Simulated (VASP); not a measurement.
OSZICAR of a VASP run on HgS:

**OSZICAR**
```
       N       E                     dE             d eps       ncg     rms          rms(c)
DAV:   1    -0.358961820682E+02   -0.35896E+02   -0.43466E-06  1292   0.710E-03    0.491E-03
DAV:   2    -0.358961818403E+02    0.22787E-06   -0.10473E-06  1052   0.488E-03    0.329E-03
DAV:   3    -0.358961818276E+02    0.12758E-07   -0.33050E-07   912   0.157E-03    0.216E-03
DAV:   4    -0.358961818391E+02   -0.11487E-07   -0.64988E-08   882   0.953E-04
   1 F= -.35896182E+02 E0= -.35896181E+02  d E =-.220041E-05
```

### Question
Which electronic solver shows in the log?

### Answer
It is blocked Davidson (ALGO = Normal, or the opening steps of other solvers). The INCAR had ALGO = Normal.

### Question
Can the final energy be trusted as converged?

### Answer
Self-consistency was reached. It stopped with EDIFF = 1E-6, NELM = 100 (PBE GGA, plane waves, VASP's PBE PAW potentials (set 64)).

The cell is a thin slab with vacuum, built from HgS (zinc blende, metacinnabar; cinnabar is the stable form): (110) face.
